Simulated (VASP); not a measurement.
Level of theory: PBE GGA, VASP's PBE PAW potentials (set 64) (plane waves; VASP 6.6.1).

VASP input:

### KPOINTS
```
Automatic mesh
0
Gamma
10 6 1
0 0 0
```

**POSCAR**
```
Mo(211) slab
1
    2.7401252014     0.0000000000     0.0000000000
    0.0000000000     4.4746060322     0.0000000000
    0.0000000000     0.0000000000    24.1087334102
Mo
7
Direct
  0.4808095152   0.5000000000   0.3473292664
  0.8315438698   1.0000000000   0.3923150339
  0.1816947568   0.5000000000   0.4453155807
  0.5000000000   0.0000000000   0.5000000000
  0.8183052432   0.5000000000   0.5546844193
  0.1684561302   0.0000000000   0.6076849661
  0.5191904848   0.5000000000   0.6526707336
```

INCAR:
```
SYSTEM  =  Mo(211) slab
PREC  =  Normal; ENCUT  =  400; LREAL  =  .False.
LASPH  =  .True.
EDIFF  =  1E-6; NELM  =  100; NELMIN  =  4
ALGO  =  Normal; LMAXMIX  =  4
ISMEAR  =  1; SIGMA  =  0.1
GGA  =  PE
LWAVE  =  .False.; LCHARG  =  .False.; LORBIT  =  11
LVHAR  =  .True.
DIPOL  =  0.5 0.5 0.5
LDIPOL  =  .True.; IDIPOL  =  3
```

POTCAR, in this order: Mo_sv (PBE.64 set). Program: vasp_std. Read from the step before: WAVECAR.

The resulting files:

### OUTCAR
```
 ion  position               nearest neighbor table
   1  0.481  0.500  0.347-   3 2.50   2 2.67   2 2.67   3 3.04   2 3.06   2 3.06
   2  0.832  0.000  0.392-   1 2.67   1 2.67   3 2.75   3 2.75   4 2.75   1 3.06   1 3.06   3 3.13
                             3 3.13   4 3.18
   3  0.182  0.500  0.445-   1 2.50   4 2.74   4 2.74   2 2.75   2 2.75   5 2.82   1 3.04   2 3.13
                             2 3.13   5 3.16   4 3.20   4 3.20
   4  0.500  0.000  0.500-   3 2.74   5 2.74   3 2.74   5 2.74   2 2.75   6 2.75   6 3.18   2 3.18
                             3 3.20   3 3.20   5 3.20   5 3.20
   5  0.818  0.500  0.555-   7 2.50   4 2.74   4 2.74   6 2.75   6 2.75   3 2.82   7 3.04   6 3.13
                             6 3.13   3 3.16   4 3.20   4 3.20
   6  0.168  0.000  0.608-   7 2.67   7 2.67   5 2.75   5 2.75   4 2.75   7 3.06   7 3.06   5 3.13
                             5 3.13   4 3.18
   7  0.519  0.500  0.653-   5 2.50   6 2.67   6 2.67   5 3.04   6 3.06   6 3.06
  LATTYP: Found a simple orthorhombic cell.
 ALAT       =     2.7401252014
 B/A-ratio  =     1.6329932771
 C/A-ratio  =     8.7984057801
 Subroutine PRICEL returns:
 Original cell was already a primitive cell.
 Subroutine GETGRP returns: Found  4 space group operations
The static configuration has the point symmetry C_2h.
The dynamic configuration has the point symmetry C_2h.
 Subroutine INISYM returns: Found  4 space group operations
 Subroutine IBZKPT returns following result:
 Found     24 irreducible k-points:

 Following reciprocal coordinates:
            Coordinates               Weight
  0.000000  0.000000  0.000000      1.000000
  0.100000  0.000000  0.000000      2.000000
  0.200000  0.000000  0.000000      2.000000
  0.300000  0.000000  0.000000      2.000000
  0.400000  0.000000  0.000000      2.000000
  0.500000  0.000000  0.000000      1.000000
  0.000000  0.166667  0.000000      2.000000
  0.100000  0.166667  0.000000      4.000000
  0.200000  0.166667  0.000000      4.000000
  0.300000  0.166667  0.000000      4.000000
  0.400000  0.166667  0.000000      4.000000
  0.500000  0.166667  0.000000      2.000000
  0.000000  0.333333  0.000000      2.000000
  0.100000  0.333333  0.000000      4.000000
  0.200000  0.333333  0.000000      4.000000
  0.300000  0.333333  0.000000      4.000000
  0.400000  0.333333  0.000000      4.000000
  0.500000  0.333333  0.000000      2.000000
  0.000000  0.500000  0.000000      1.000000
  0.100000  0.500000  0.000000      2.000000
  0.200000  0.500000  0.000000      2.000000
  0.300000  0.500000  0.000000      2.000000
  0.400000  0.500000  0.000000      2.000000
  0.500000  0.500000  0.000000      1.000000
   k-points           NKPTS =     24   k-points in BZ     NKDIM =     24   number of bands    NBANDS=     58
   number of dos      NEDOS =    301   number of ions     NIONS =      7
   total plane-waves  NPLWV =  40320
   dimension x,y,z NGX =    14 NGY =   24 NGZ =  120
   dimension x,y,z NGXF=    28 NGYF=   48 NGZF=  240
   ions per type =               7
   PREC   = normal    normal or accurate (medium, high low for compatibility)
   ISTART =      1    job   : 0-new  1-cont  2-samecut
   ICHARG =      0    charge: 1-file 2-atom 10-const
   ISPIN  =      1    spin polarized calculation?
   LNONCOLLINEAR =      F non collinear calculations
   LSORBIT =      F    spin-orbit coupling
   INIWAV =      1    electr: 0-lowe 1-rand  2-diag
   ENCUT  =  400.0 eV  29.40 Ry    5.42 a.u.   4.47  7.30 39.32*2*pi/ulx,y,z
   NELM   =    100;   NELMIN=  4; NELMDL=  0     # of ELM steps
   EDIFF  = 0.1E-05   stopping-criterion for ELM
   LREAL  =      F    real-space projection
   NLSPLINE    = F    spline interpolate recip. space projectors
   LMAXMIX     =    4 max onsite mixed and CHGCAR
   VOSKOWN=      0    Vosko Wilk Nusair interpolation
   EDIFFG = 0.1E-04   stopping-criterion for IOM
   NSW    =      0    number of steps for IOM
   NBLOCK =      1;   KBLOCK =      1    inner block; outer block
...
```

OSZICAR:
```
       N       E                     dE             d eps       ncg     rms          rms(c)
DAV:   1    -0.720813603661E+02   -0.72081E+02   -0.22254E-04  3514   0.864E-02    0.402E-02
DAV:   2    -0.720814208423E+02   -0.60476E-04   -0.12257E-03  3414   0.200E-01    0.667E-02
DAV:   3    -0.720813235660E+02    0.97276E-04   -0.45855E-04  3756   0.128E-01    0.856E-03
DAV:   4    -0.720813237641E+02   -0.19807E-06   -0.13931E-05  2820   0.166E-02    0.266E-03
DAV:   5    -0.720813237945E+02   -0.30424E-07   -0.10967E-06  2220   0.491E-03
   1 F= -.72081324E+02 E0= -.72081435E+02  d E =0.334892E-03
```

File OUTCAR:
```
------------------------ aborting loop because EDIFF is reached ----------------------------------------
  FORCE on cell =-STRESS in cart. coord.  units (eV):
  Direction    XX          YY          ZZ          XY          YZ          ZX
  --------------------------------------------------------------------------------------
  Total       -4.8886660     -3.8569322     -0.6128545      0.0000000      0.0000000      0.2731430
  in kB      -26.4972828    -20.9051351     -3.3217608      0.0000000      0.0000000      1.4804748
  external PRESSURE =     -16.9080596 kB  Pullay stress =       0.0000000 kB
  volume of cell :      295.60
      direct lattice vectors                 reciprocal lattice vectors
     2.740125201  0.000000000  0.000000000     0.364946828  0.000000000  0.000000000
     0.000000000  4.474606032  0.000000000     0.000000000  0.223483362  0.000000000
     0.000000000  0.000000000 24.108733410     0.000000000  0.000000000  0.041478745
 POSITION                                       TOTAL-FORCE (eV/Angst)
 -----------------------------------------------------------------------------------
      1.31748      2.23730      8.37367        -0.022141      0.000000     -0.016424
      2.27853      0.00000      9.45822        -0.019157      0.000000      0.003494
      0.49787      2.23730     10.73599        -0.004844      0.000000      0.009073
      1.37006      0.00000     12.05437         0.000000      0.000000      0.000000
      2.24226      2.23730     13.37274         0.004844      0.000000     -0.009073
      0.46159      0.00000     14.65051         0.019157     -0.000000     -0.003494
      1.42265      2.23730     15.73506         0.022141     -0.000000      0.016424
 -----------------------------------------------------------------------------------
    total drift:                               -0.000000      0.000000     -0.000000
  FREE ENERGIE OF THE ION-ELECTRON SYSTEM (eV)
  ---------------------------------------------------
  free  energy   TOTEN  =       -72.0813237945 eV

  energy  without entropy=      -72.0816586866  energy(sigma->0) =      -72.08143543

 total charge

# of ion       s       p       d       tot
------------------------------------------
    1        2.396   6.099   4.007  12.502
    2        2.378   6.175   3.904  12.457
    3        2.386   6.202   3.941  12.529
    4        2.372   6.202   3.895  12.468
    5        2.386   6.202   3.941  12.529
    6        2.378   6.175   3.904  12.457
    7        2.396   6.099   4.007  12.502
--------------------------------------------------
tot         16.689  43.155  27.600  87.444
```
(Selected blocks of OUTCAR.)

File OUTCAR:
```
 val. band max:        2.2242802109   @ k =   0.3000   0.0000   0.0000

 cond. band min:       2.2593566745   @ k =   0.5000   0.3333   0.0000


 Fermi energy:         2.2412695195

 k-point     1 :       0.0000    0.0000    0.0000
  band No.  band energies     occupation
      1     -59.0865      2.00000
      2     -59.0046      2.00000
      3     -58.8486      2.00000
      4     -58.7890      2.00000
      5     -58.7800      2.00000
      6     -58.6166      2.00000
      7     -58.6140      2.00000
      8     -33.6863      2.00000
      9     -33.6336      2.00000
     10     -33.5006      2.00000
     11     -33.4255      2.00000
     12     -33.2539      2.00000
     13     -33.1733      2.00000
     14     -32.9171      2.00000
     15     -32.8785      2.00000
     16     -32.7989      2.00000
     17     -32.6629      2.00000
     18     -32.5630      2.00000
     19     -32.5373      2.00000
     20     -32.5098      2.00000
     21     -32.4889      2.00000
     22     -32.4099      2.00000
     23     -32.3710      2.00000
     24     -32.3156      2.00000
     25     -32.2953      2.00000
     26     -32.2836      2.00000
     27     -32.2008      2.00000
     28     -32.1851      2.00000
     29      -4.5216      2.00000
     30      -3.2882      2.00000
     31      -2.6656      2.00000
     32      -2.0627      2.00000
     33      -1.9105      2.00000
     34      -1.7198      2.00000
     35      -1.4569      2.00000
     36      -1.0409      2.00000
     37      -0.6985      2.00000
     38      -0.3336      2.00000
     39      -0.3082      2.00000
     40      -0.0742      2.00000
     41       0.0369      2.00000
     42       0.5108      2.00000
     43       0.5481      2.00000
     44       0.6828      2.00000
     45       0.7367      2.00000
     46       0.8232      2.00000
     47       1.0091      2.00000
     48       1.1435      2.00000
     49       1.5126      2.00000
     50       1.5388      2.00000
     51       2.5602     -0.00006
...
```

The cell is a thin slab with vacuum, built from Mo (bcc): (211) face.
